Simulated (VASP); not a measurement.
VASP runs on GePt (space group Pnma) share one base input (PBE GGA, plane waves, VASP's PBE PAW potentials (set 64)) and change the settings named in each case.

### INCAR
```
# general
SYSTEM  = GePt
PREC    = Accurate
ENCUT   = 300
LREAL   = .FALSE.
LASPH   = .TRUE.

# electronic loop
EDIFF   = 1E-6
NELM    = 100
ALGO    = Normal
LMAXMIX = 6

# smearing
ISMEAR  = 0
SIGMA   = 0.272

# functional
GGA     = PE

# ions
ISIF    = 2

# output
LWAVE   = .FALSE.
LCHARG  = .FALSE.
```

KPOINTS:
```
Automatic mesh
0
Gamma
3 5 3
0 0 0
```

POSCAR:
```
GePt
1.0
  5.8435010000   0.0000000000   0.0000000000
  0.0000000000   3.7867260000   0.0000000000
  0.0000000000   0.0000000000   6.2044560000
Ge Pt
4 4
Direct
  0.8139300000   0.7500000000   0.5880100000
  0.1860700000   0.2500000000   0.4119900000
  0.6860700000   0.2500000000   0.0880100000
  0.3139300000   0.7500000000   0.9119900000
  0.0018500000   0.7500000000   0.1927100000
  0.9981500000   0.2500000000   0.8072900000
  0.4981500000   0.2500000000   0.6927100000
  0.5018500000   0.7500000000   0.3072900000
```

POTCAR, in this order: Ge_d Pt (PBE.64 set). Program: vasp_std.

| change | E(σ→0) (eV/atom) | pressure (GPa) | largest force (eV/Å) | −TS (eV) |
|---|---|---|---|---|
| base run | -5.7674 | -3.44 | 0.093 | -0.0905 |
| GGA removed, POTCAR Ge_d Pt (LDA.64 set) | -6.8035 | (withheld) | (withheld) | (withheld) |
| GGA_COMPAT = .FALSE., LNONCOLLINEAR = .TRUE., LSORBIT = .TRUE., MAGMOM = 0.0 0.0 0.0 0.0 0.0 0.0 0.0 0.0 0.0 0.0 0.0 0.0 0.0 0.0 0.0 0.0 0.0 0.0 0.0 0.0 0.0 0.0 0.0 0.0, program vasp_ncl | -5.9321 | -3.49 | 0.090 | -0.0919 |
| KPOINTS 1×1×1 Γ-centred mesh | -5.7781 | -8.54 | 0.536 | -0.0004 |

Problem. Complete the blanks.

Solution. 
- GGA removed, POTCAR Ge_d Pt (LDA.64 set), pressure (GPa): -12.64
- GGA removed, POTCAR Ge_d Pt (LDA.64 set), largest force (eV/Å): 0.182
- GGA removed, POTCAR Ge_d Pt (LDA.64 set), −TS (eV): -0.0904

Energies of different potentials or functionals have different zeros.  Unless said otherwise, spin-orbit coupling is left out, though it shifts the bands of the heavy elements here. At 300 eV the pressure can carry a Pulay error.

Left out are runs that ran out of time, are held back, or changed the cell or the kind of run, fixed moments of cells without a moment, rows past the twelfth, gaps on odd meshes, pressures of charged cells and columns that move by less than the noise.

The structure comes from a computed database's GePt entry; how it stands against other phases isn't given here. The cell was not relaxed at this level, forces remain on its atoms, its lattice was scaled by up to 2.5 %.
